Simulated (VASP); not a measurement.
Shape and ions are relaxed at each volume.

Consider the following.

```xyz
3
Lattice="2.3066 -3.9951 0.0000 2.3066 3.9951 0.0000 0.0000 0.0000 7.0382" Properties=species:S:1:pos:R:3 pbc="T T T"
Pb     0.0000     0.0000     7.0382
I      2.3066     1.3317     1.8837
I      2.3066    -1.3317     5.1545
```

Computed with PBE GGA with D3 dispersion (zero damping), VASP's PBE PAW potentials (set 64) (plane waves; VASP 6.6.1). Numerical set-up: 520 eV cut-off, 6×6×3 Γ-centred mesh, Gaussian smearing of 0.050 eV, potentials Pb_d I.

### Question
Give the energy at these volumes per atom, relative to the lowest: 40.25, 41.54, 42.82, 44.11, 45.39 Å³.

### Answer
10.3, 3.0, 0.0, 0.5, 3.7 meV/atom. A third-order Birch-Murnaghan fit gives B0 = 13.3 GPa and B0′ = 7.4.

The compound is PbI2 in the 1T layered structure. It was relaxed first.
